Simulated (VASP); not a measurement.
# Al in VASP: further runs

Runs on Al. Level: PBEsol. Tasks: single point.

All numbers are computed with VASP 6.6.1; they aren't measurements. Logs are shortened: lines on timing, memory, paths and dates and some standing lists are left out, and cuts for length are marked.

### 1 The cell of the first run

The cell holds a slab with vacuum, 24 atoms: a = 5.728 Å, b = 8.591 Å, c = 19.075 Å, α = 90.00°, β = 90.00°, γ = 90.00°.

### 2 Single point, PBEsol

INCAR reads:

```
PREC = Accurate ; ENCUT = 520
EDIFF = 1E-7 ; ISMEAR = -1
SIGMA = 0.15 ; LREAL = Auto
LASPH = True ; NELM = 60
ALGO = Normal ; ISIF = 2
LWAVE = False ; LCHARG = False
GGA = PS ; NBANDS = 54
```

KPOINTS reads:

```
Automatic mesh
0
Gamma
  2 1 1
```

POSCAR reads:

```
Al
1.0
    5.7275650000      0.0000000000      0.0000000000
    0.0000000000      8.5913470000      0.0000000000
    0.0000000000      0.0000000000     19.0750000000
Al
24
Direct
    0.2500015277      0.1666676948      0.0524246396
    0.7500045831      0.1666676948      0.0524246396
    0.2500015277      0.5000030845      0.0524246396
    0.7500045831      0.5000030845      0.0524246396
    0.2500015277      0.8333384742      0.0524246396
    0.7500045831      0.8333384742      0.0524246396
    0.0222782282     -0.0008613318      0.1611690695
    0.4849006515      0.0137114704      0.1573630406
   -0.0143691080      0.2968801051      0.1585216252
    0.4918844221      0.3195540816      0.1503119266
   -0.0104581965      0.6622244451      0.1638794233
    0.4966683049      0.6575220393      0.1492529489
    0.2502634191      0.1794247165      0.2725819135
    0.7422351383      0.1722430720      0.2574678899
    0.2285788114      0.4988391227      0.2478322412
    0.7173729150      0.5264250181      0.2615045872
    0.2320357779      0.8277514574      0.2585897772
    0.7515060938      0.8643347778      0.2592241153
    0.0093757120     -0.0007682148      0.3623066841
    0.5306792677     -0.0095677663      0.3717116645
   -0.0070012300      0.3501313589      0.3524089122
    0.5211987991      0.3554390249      0.3638217562
    0.0281096766      0.6775771017      0.3645504587
    0.4843594093      0.6582320560      0.3673918742
```

Potentials or basis: VASP PAW PBE potentials, release 64 (Al).

Run with:

```console
cat potpaw_PBE.64/Al/POTCAR > POTCAR
mpirun -np 1 vasp_std > vasp.out
```

OUTCAR:

```text
PREC = Accurate
   ENCUT = 520
   EDIFF = 1E-7
   ISMEAR = -1
   LREAL = Auto
   LASPH = True
   NELM = 60
   ISIF = 2
   GGA = PS

 ion  position               nearest neighbor table
   1  0.250  0.167  0.052-  10 2.67   8 2.75   9 2.76   7 2.84   5 2.86   2 2.86   2 2.86   3 2.86

   2  0.750  0.167  0.052-   9 2.68  10 2.72   8 2.84   6 2.86   1 2.86   1 2.86   4 2.86   7 2.97

   3  0.250  0.500  0.052-  12 2.69  10 2.79   4 2.86   4 2.86   5 2.86   1 2.86  11 2.95   9 3.07

   4  0.750  0.500  0.052-  12 2.71  10 2.84   3 2.86   3 2.86   6 2.86   2 2.86  11 2.89   9 2.99

   5  0.250  0.833  0.052-  12 2.77   7 2.83   1 2.86   6 2.86   6 2.86   3 2.86   8 2.87  11 2.98

   6  0.750  0.833  0.052-  12 2.79   2 2.86   5 2.86   5 2.86   4 2.86  11 2.93   8 2.95   7 2.96
[... 31 lines left out ...]
  22  0.521  0.355  0.364-  24 2.61  16 2.69  21 2.71  13 2.78  14 2.86  21 3.03  15 3.04  20 3.14

  23  0.028  0.678  0.365-  24 2.62  17 2.67  19 2.77  21 2.83  15 2.94  16 2.95  18 3.02  24 3.12

  24  0.484  0.658  0.367-  22 2.61  23 2.62  16 2.67  20 2.87  17 2.92  15 3.04  23 3.12  18 3.12

  LATTYP: Found a simple orthorhombic cell.
 ALAT       =     5.7275650000
 B/A-ratio  =     1.4999999127
 C/A-ratio  =     3.3303856002

  Lattice vectors:

 A1 = (   5.7275650000,   0.0000000000,   0.0000000000)
 A2 = (   0.0000000000,   8.5913470000,   0.0000000000)
 A3 = (   0.0000000000,   0.0000000000,  19.0750000000)

Analysis of symmetry for initial positions (statically):
=====================================================================
 Subroutine PRICEL returns:
 Original cell was already a primitive cell.

 Routine SETGRP: Setting up the symmetry group for a
 simple orthorhombic supercell.

 Subroutine GETGRP returns: Found  1 space group operations
 (whereof  1 operations were pure point group operations)
 out of a pool of  8 trial point group operations.

The static configuration has the point symmetry C_1 .

Analysis of symmetry for dynamics (positions and initial velocities):
=====================================================================
 Subroutine PRICEL returns:
 Original cell was already a primitive cell.

 Routine SETGRP: Setting up the symmetry group for a
 simple orthorhombic supercell.

 Subroutine GETGRP returns: Found  1 space group operations
 (whereof  1 operations were pure point group operations)
 out of a pool of  8 trial point group operations.

The dynamic configuration has the point symmetry C_1 .

 Subroutine INISYM returns: Found  1 space group operations
 (whereof  1 operations are pure point group operations),
 and found     1 'primitive' translations

----------------------------------------------------------------------------------------

                                     Primitive cell

  volume of cell :     938.6330

  direct lattice vectors                    reciprocal lattice vectors
     5.727565000  0.000000000  0.000000000     0.174594265  0.000000000  0.000000000
     0.000000000  8.591347000  0.000000000     0.000000000  0.116396183  0.000000000
     0.000000000  0.000000000 19.075000000     0.000000000  0.000000000  0.052424640

  length of vectors
     5.727565000  8.591347000 19.075000000     0.174594265  0.116396183  0.052424640

  position of ions in fractional coordinates (direct lattice)
     0.250001528  0.166667695  0.052424640
     0.750004583  0.166667695  0.052424640
     0.250001528  0.500003085  0.052424640
     0.750004583  0.500003085  0.052424640
     0.250001528  0.833338474  0.052424640
     0.750004583  0.833338474  0.052424640
[... 16 lines left out ...]
     0.028109677  0.677577102  0.364550459
     0.484359409  0.658232056  0.367391874

  ion indices of the primitive-cell ions
   primitive index   ion index
                 1           1
                 2           2
                 3           3
                 4           4
                 5           5
                 6           6
[... 16 lines left out ...]
                23          23
                24          24

----------------------------------------------------------------------------------------

 KPOINTS: Automatic mesh

Automatic generation of k-mesh.
 Grid dimensions read from file:
 generate k-points for:    2    1    1

 Generating k-lattice:

  Cartesian coordinates                     Fractional coordinates (reciprocal lattice)
     0.087297132  0.000000000  0.000000000     0.500000000  0.000000000  0.000000000
     0.000000000  0.116396183  0.000000000     0.000000000  1.000000000  0.000000000
     0.000000000  0.000000000  0.052424640     0.000000000  0.000000000  1.000000000

  Length of vectors
     0.087297132  0.116396183  0.052424640

  Shift w.r.t. Gamma in fractional coordinates (k-lattice)
     0.000000000  0.000000000  0.000000000

 Subroutine IBZKPT returns following result:
 ===========================================

 Found      2 irreducible k-points:

 Following reciprocal coordinates:
            Coordinates               Weight
  0.000000  0.000000  0.000000      1.000000
  0.500000  0.000000  0.000000      1.000000
   k-points           NKPTS =      2   k-points in BZ     NKDIM =      2   number of bands    NBANDS=     54
   number of dos      NEDOS =    301   number of ions     NIONS =     24
   total plane-waves  NPLWV = 442368
   dimension x,y,z NGX =    48 NGY =   64 NGZ =  144
   dimension x,y,z NGXF=    96 NGYF=  128 NGZF=  288
   ions per type =              24
   NGX,Y,Z   is equivalent  to a cutoff of  13.93, 12.38, 12.55 a.u.
   NGXF,Y,Z  is equivalent  to a cutoff of  27.86, 24.77, 25.10 a.u.
 SYSTEM =  unknown system
   PREC   = accura    normal or accurate (medium, high low for compatibility)
   ISTART =      0    job   : 0-new  1-cont  2-samecut
   ICHARG =      2    charge: 1-file 2-atom 10-const
   ISPIN  =      1    spin polarized calculation?
   LNONCOLLINEAR =      F non collinear calculations
   LSORBIT =      F    spin-orbit coupling
   LASPH  =      T    aspherical Exc in radial PAW
   ENCUT  =  520.0 eV  38.22 Ry    6.18 a.u.  10.65 15.97 35.47*2*pi/ulx,y,z
   NELM   =     60;   NELMIN=  2; NELMDL= -5     # of ELM steps
   EDIFF  = 0.1E-06   stopping-criterion for ELM
   LREAL  =      T    real-space projection
   EDIFFG = 0.1E-05   stopping-criterion for IOM
   NSW    =      0    number of steps for IOM
   IBRION =     -1    ionic relax: 0-MD 1-quasi-New 2-CG
   NFREE  =      0    steps in history (QN), initial steepest desc. (CG)
   ISIF   =      2    stress and relaxation
   ISYM   =      2    0-nonsym 1-usesym 2-fastsym
   POTIM  = 0.5000    time-step for ionic-motion
   TEBEG  =    0.0;   TEEND  =   0.0 temperature during run
   PSTRESS=    0.0 pullay stress
   NELECT =      72.0000    total number of electrons
   NUPDOWN=      -1.0000    fix difference up-down
   EMIN   =  10.00;   EMAX   =-10.00  energy-range for DOS
   EFERMI =   0.00;   METHOD = LEGACY
   ISMEAR =    -1;   SIGMA  =   0.15  broadening in eV -4-tet -1-fermi 0-gaus
   EFERMI_NEDOS =   21; number of points for ismear=-14 and -15
   IALGO  =     38    algorithm
   IMIX   =      4    mixing-type and parameters
     AMIX     =   0.40;   BMIX     =  1.00
     AMIX_MAG =   1.60;   BMIX_MAG =  1.00
  volume/ion in A,a.u.               =      39.11       263.93
  Fermi-wavevector in a.u.,A,eV,Ry     =   0.695591  1.314476  6.583129  0.483846
  Thomas-Fermi vector in A             =   1.778405
   LORBIT       =      0    0 simple, 1 ext, 2 COOP (PROOUT), +10 PAW based schemes
   GGA     = PS    functional components
   LHFCALC =     F    Hartree Fock is set to
   AEXX    =    0.0000 exact exchange contribution
   IVDW    =     0    specifies the selected vdW correction
   LEPSILON=     F    determine dielectric tensor
   LRPA    =     F    only Hartree local field effects (RPA)
 non-spin polarized calculation
  energy-cutoff  :      520.00
  volume of cell :      938.63
 maximum number of plane-waves:     25297
 NGX is ok and might be reduce to    48
   NGX = 21   NGY = 31   NGZ = 71

 number of electron      72.0000000 magnetization

 Free energy of the ion-electron system (eV)
  ---------------------------------------------------
  ext. energy  EPLUGINS =         0.00000000
  ---------------------------------------------------
  free energy    TOTEN  =       -89.50643883 eV

  energy without entropy =      -88.95024646  energy(sigma->0) =      -89.22834264

 E-fermi :   0.8233     XC(G=0):  -5.3055

 val. band max:        0.7804566749   @ k =   0.0000   0.0000   0.0000
 cond. band min:       0.9128045240   @ k =   0.0000   0.0000   0.0000
 fundamental gap:      0.1323478491
 Fermi energy:         0.8233104154

 k-point     1 :       0.0000    0.0000    0.0000
  band No.  band energies     occupation
      1      -9.8630      2.00000
      2      -8.3863      2.00000
      3      -7.9707      2.00000
      4      -7.7853      2.00000
      5      -6.4421      2.00000
      6      -6.3677      2.00000
[... 40 lines left out ...]
     47       2.8167      0.00000
     48       2.8631      0.00000

 k-point     2 :       0.5000    0.0000    0.0000
  band No.  band energies     occupation
      1      -8.8340      2.00000
      2      -8.6716      2.00000
      3      -7.3200      2.00000
      4      -7.2424      2.00000
      5      -6.9265      2.00000
      6      -6.8448      2.00000
[... 40 lines left out ...]
     47       2.3364      0.00008
     48       2.4447      0.00004
 [bands above 48 left out]

------------------------ aborting loop because EDIFF is reached ----------------------------------------

  FORCE on cell =-STRESS in cart. coord.  units (eV):
  Direction    XX          YY          ZZ          XY          YZ          ZX
  --------------------------------------------------------------------------------------
  -------------------------------------------------------------------------------------
  Total      -26.2032262     16.5154483      6.1191022      0.1996418      0.0039202     -1.0972823
  in kB      -44.7269737     28.1906518     10.4448559      0.3407737      0.0066915     -1.8729799
  external PRESSURE =      -2.0304887 kB  Pullay stress =       0.0000000 kB

 VOLUME and BASIS-vectors are now :
 -----------------------------------------------------------------------------
  energy-cutoff  :      520.00
  volume of cell :      938.63
      direct lattice vectors                 reciprocal lattice vectors
     5.727565000  0.000000000  0.000000000     0.174594265  0.000000000  0.000000000
     0.000000000  8.591347000  0.000000000     0.000000000  0.116396183  0.000000000
     0.000000000  0.000000000 19.075000000     0.000000000  0.000000000  0.052424640

 POSITION                                       TOTAL-FORCE (eV/Angst)
 -----------------------------------------------------------------------------------
      1.43190      1.43190      1.00000        -0.199617     -0.138943     -0.384748
      4.29570      1.43190      1.00000         0.032446     -0.358333     -0.390937
      1.43190      4.29570      1.00000        -0.315621     -0.132547      0.041185
      4.29570      4.29570      1.00000         0.241965     -0.280011      0.027649
      1.43190      7.15950      1.00000        -0.113093     -0.022065      0.126572
      4.29570      7.15950      1.00000         0.111180      0.216344      0.289230
[... 16 lines left out ...]
      0.16100      5.82130      6.95380        -0.786683     -0.140934     -0.038940
      2.77420      5.65510      7.00800         0.299003      0.678370     -0.030941
 -----------------------------------------------------------------------------------
    total drift:                               -0.011698     -0.002379     -0.001395

  FREE ENERGIE OF THE ION-ELECTRON SYSTEM (eV)
  ---------------------------------------------------
  free  energy   TOTEN  =       -89.5064388314 eV

  energy  without entropy=      -88.9502464562  energy(sigma->0) =      -89.22834264
```

It took 8.1 min on 1 thread of Intel Xeon 8259CL, shared host; peak memory 0.78 GiB.

Results:

* Free energy: -89.5064 eV
* Largest force: 1.659 eV/Å

Forces on the atoms (eV/Å):
```
Al  -0.200 -0.139 -0.385
Al   0.032 -0.358 -0.391
Al  -0.316 -0.133  0.041
Al   0.242 -0.280  0.028
Al  -0.113 -0.022  0.127
Al   0.111  0.216  0.289
Al  -0.594 -0.441 -0.624
Al   0.418 -0.869 -0.229
Al   0.348  1.573 -0.394
Al   0.039  0.782  0.271
Al  -0.366  0.315 -1.278
Al  -0.052  0.502  0.163
Al   0.431 -0.550 -0.315
Al  -0.214  0.217  0.759
Al   0.452 -0.130  0.795
Al   0.465 -0.321 -0.087
Al   0.900  0.246  0.298
Al  -0.384 -1.115  0.106
Al   0.033  0.272  0.292
Al  -0.361  0.302 -0.074
Al  -0.093  0.125  0.540
Al  -0.293 -0.730  0.139
Al  -0.787 -0.141 -0.039
Al   0.299  0.678 -0.031
```

Caveat: the k points lie up to 0.73 Å⁻¹ apart; the PAW data sets were made with another functional, which shifts forces and pressure a little.

### 3 Single point, PBEsol

INCAR reads:

```
PREC     = Accurate       # precision mode
ENCUT    = 520            # plane-wave cutoff, eV
EDIFF    = 1E-6           # SCF threshold, eV
ISMEAR   = -1             # smearing method
SIGMA    = 0.15           # smearing width, eV
LREAL    = Auto         
LASPH    = True           # aspherical terms in the spheres
NELM     = 80             # most SCF steps
ALGO     = Normal         # electronic algorithm
ISIF     = 2              # what is computed and relaxed
LWAVE    = False          # write WAVECAR
LCHARG   = False          # write CHGCAR
GGA      = PS             # functional
NBANDS   = 54             # bands
```

KPOINTS is that of step 2.

POSCAR reads:

```
Al
1.0
    5.7275650000      0.0000000000      0.0000000000
    0.0000000000      8.5913470000      0.0000000000
    0.0000000000      0.0000000000     19.0750000000
Al
24
Direct
    0.2500015277      0.1666676948      0.0524246396
    0.7500045831      0.1666676948      0.0524246396
    0.2500015277      0.5000030845      0.0524246396
    0.7500045831      0.5000030845      0.0524246396
    0.2500015277      0.8333384742      0.0524246396
    0.7500045831      0.8333384742      0.0524246396
    0.0211608249     -0.0070070502      0.1573944954
    0.4942938229     -0.0063668712      0.1519003932
   -0.0319332910      0.2844140738      0.1615884666
    0.4925827991      0.3112550337      0.1531795544
   -0.0058139890      0.6590351897      0.1646343381
    0.5159784306      0.6710007173      0.1485976409
    0.2601279951      0.1600680312      0.2684298820
    0.7125366539      0.1699384276      0.2593027523
    0.2270598413      0.5060789653      0.2552241153
    0.7091320657      0.5330712402      0.2635648755
    0.2495825015      0.8336294646      0.2625111402
    0.7377131469      0.8599932001      0.2643931848
    0.0409423551      0.0040273079      0.3607706422
    0.5310459157     -0.0194265230      0.3771376147
   -0.0035791824      0.3522963279      0.3534154653
    0.5041758583      0.3508413756      0.3673866317
    0.0216671483      0.6859576269      0.3636697248
    0.4912384233      0.6560670870      0.3703486239
```

Potentials or basis: VASP PAW PBE potentials, release 64 (Al).

Run with:

```console
cat potpaw_PBE.64/Al/POTCAR > POTCAR
mpirun -np 1 vasp_std > vasp.out
```

Run time: 7.5 min. Hardware: 1 thread of Intel Xeon 8259CL, shared host; peak memory 0.78 GiB.

The run converged. Its results:

| Quantity | Value |
| --- | --- |
| Free energy | -89.3548 eV |
| Largest force | 2.117 eV/Å |

Forces in eV/Å, atoms in the order of the input:
```
Al  -0.216 -0.097 -0.301
Al   0.027 -0.354 -0.467
Al  -0.212 -0.123  0.353
Al   0.285 -0.311  0.183
Al  -0.274 -0.135 -0.150
Al   0.394  0.152 -0.040
Al  -0.574 -0.775 -0.002
Al   0.336 -0.051  0.048
Al   0.744  1.975 -0.160
Al  -0.300  1.002 -0.008
Al  -0.152  0.333 -0.998
Al  -0.575 -0.345  0.350
Al  -0.261  0.444 -0.264
Al   0.705 -0.003  1.003
Al   0.507 -0.400  0.170
Al   0.627 -0.676 -0.203
Al   0.353 -0.054 -0.308
Al   0.341 -0.724 -0.220
Al  -0.759  0.224  0.682
Al  -0.107  0.508 -0.041
Al  -0.216 -0.329  0.265
Al  -0.083 -0.691 -0.174
Al  -0.638 -0.244  0.185
Al   0.050  0.674  0.101
```

Levels at points of the mesh, in eV from the Fermi level:
```tsv
k point	band 33	band 34	band 35	band 36	band 37	band 38
(0.00, 0.00, 0.00)	-0.76	-0.71	-0.63	0.01	0.08	0.19
(0.50, 0.00, 0.00)	-0.58	-0.46	-0.40	-0.30	0.47	0.53
```

Caveat: the k points lie up to 0.73 Å⁻¹ apart; the PAW data sets were made with another functional, which shifts forces and pressure a little.

(Part 1 of 3 ends here.)
